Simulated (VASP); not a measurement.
Given:

```
CELL_PARAMETERS angstrom
      0.00000     3.21783     3.21783
      3.21783     0.00000     3.21783
      3.21783     3.21783     0.00000
ATOMIC_POSITIONS crystal
  Sn 0.00000 0.00000 0.00000
  Sn 0.25000 0.25000 0.25000
```

Computed with PBE GGA with D3 dispersion (Becke-Johnson damping), VASP's PBE PAW potentials (set 64) (plane waves; VASP 6.6.1). Numerical set-up: 520 eV cut-off, 10×10×10 Γ-centred mesh, first-order Methfessel-Paxton smearing of 0.10 eV, potentials Sn_d.

Unless said otherwise, spin-orbit coupling is left out, though it shifts the bands of the heavy elements here.

Problem. Predict the energy per atom (σ→0), pressure, band gap (on the k-mesh) with the smallest direct gap where there is one.

Solution. 
The band gap (on the k-mesh) is none (metal, semimetal or under 0.01 eV). The energy per atom (σ→0) comes out as -4.116 eV/atom and the pressure is 2.84 GPa.

Only differences to runs with the same potentials and settings are physical.

The compound is Sn in the diamond structure, grey tin, stable below 13 °C. This cell is one point of a volume scan, at 0.94 of the reference volume.
